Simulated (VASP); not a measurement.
A convergence study with VASP on InSb (space group no. 216 when undisturbed): a few settings are varied, all else stays as given below, so the limit is that of these other settings. One atom is moved off its site, so that forces are finite.

```
CELL_PARAMETERS angstrom
      0.00000     3.23028     3.23028
      3.23028     0.00000     3.23028
      3.23028     3.23028     0.00000
ATOMIC_POSITIONS crystal
  In 0.00447 0.00447 0.00447
  Sb 0.25000 0.25000 0.25000
```

Computed with LDA (Ceperley-Alder, Perdew-Zunger), VASP's LDA PAW potentials (set 64) (plane waves; VASP). E is the energy extrapolated to zero smearing, not the free energy. The last row used: 300 eV cut-off, 7×7×7 Γ-centred mesh, Fermi-Dirac smearing of 0.020 eV, potentials In_d Sb.

| setting | E (eV/atom) | pressure (GPa) | irreducible k-points |
|---|---|---|---|
| SIGMA = 1.0 | -3.9226 | 3.68 | 44 |
| SIGMA = 0.5 | -4.0543 | 0.62 | 44 |
| SIGMA = 0.2 | -4.0962 | -0.18 | 44 |
| SIGMA = 0.1 | (withheld) | (withheld) | 44 |
| SIGMA = 0.02 | (withheld) | (withheld) | 44 |

Problem. Complete the blanks.

Solution. 
- SIGMA = 0.1, E (eV/atom): -4.0981
- SIGMA = 0.1, pressure (GPa): -0.26
- SIGMA = 0.02, E (eV/atom): -4.0983
- SIGMA = 0.02, pressure (GPa): -0.27

VASP warned of too few bands at SIGMA = 1.0.

Left out are rungs that failed or repeat a setting and relaxations that didn't move; long series are thinned to 24 rows.

The structure is a typed InSb crystal (space group no. 216). The cell was not relaxed at this level, it is distorted from the ideal structure.
